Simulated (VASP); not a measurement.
VASP runs on Tc (hcp) share one base input (PBE GGA, plane waves, VASP's PBE PAW potentials (set 64)) and change the settings named in each case.

INCAR:
```
ALGO  =  Normal
EDIFF  =  1E-6
ENCUT  =  400
GGA  =  PE
ISIF  =  2
ISMEAR  =  1
LASPH  =  .TRUE.
LCHARG  =  .FALSE.
LMAXMIX  =  4
LREAL  =  .FALSE.
LWAVE  =  .FALSE.
NELM  =  100
PREC  =  Accurate
SIGMA  =  0.1
SYSTEM  =  Tc
```

File POSCAR:
```
Tc
1
    1.3904340000    -2.3702270000     0.0000000000
    1.3904340000     2.3702270000     0.0000000000
    0.0000000000     0.0000000000     4.5128720000
Tc
2
Direct
  0.3333330000   0.6666670000   0.2500000000
  0.6933270000   0.3599930000   0.7500000000
```

File KPOINTS:
```
Automatic mesh
0
Gamma
14 14 7
0 0 0
```

POTCAR, in this order: Tc_pv (PBE.64 set). Program: vasp_std.

```tsv
change	E(σ→0) (eV/atom)	pressure (GPa)	largest force (eV/Å)
base run	-10.3296	-9.81	0.212
GGA = RE	-9.8494	-7.14	0.212
GGA = AM	-10.9454	-20.16	0.211
GGA = PS	-11.2084	-18.61	0.210
IVDW = 12	-10.9406	-16.68	0.212
GGA removed, LMIXTAU = .TRUE., METAGGA = TPSS	-18.9632	-13.09	0.224
```
 Energies of different potentials or functionals have different zeros.

Left out are runs that ran out of time, are held back, or changed the cell or the kind of run, fixed moments of cells without a moment, rows past the twelfth, gaps on odd meshes, pressures of charged cells and columns that move by less than the noise.

The compound is Tc in the hcp structure. The cell was not relaxed at this level, it is distorted from the ideal structure.
